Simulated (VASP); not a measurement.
BeO (wurtzite): the mBJ gap over mesh and path against the volume, with shape and ions relaxed at each volume; PBEsol's own equilibrium is at 6.880 Å³/atom. VASP (PAW), 520 eV cut-off, 11×11×6 Γ-centred mesh, Gaussian smearing of 0.050 eV, potentials Be O. mBJ is a potential without an energy functional, so only the levels count. Fit the value as a straight line in ln V.

| V (Å³/atom) | mBJ gap over mesh and path (eV) |
|---|---|
| 6.261 | 10.680 |
| 6.468 | 10.301 |
| 6.674 | 9.942 |
| 6.88 | 9.602 |
| 7.087 | 9.283 |
| 7.293 | 8.981 |

Problem. Fit the rows as the text says and predict the value at 6.055.

Solution. The slope against ln V is -11.14 eV, the volume deformation potential of this gap. The line misses the rows by up to 0.015 and gives 11.039 at 6.055. The run gave 11.083, +0.044 from the line.

Left out are failed runs and those whose mesh is unfit for this quantity.

The compound is BeO in the wurtzite structure.
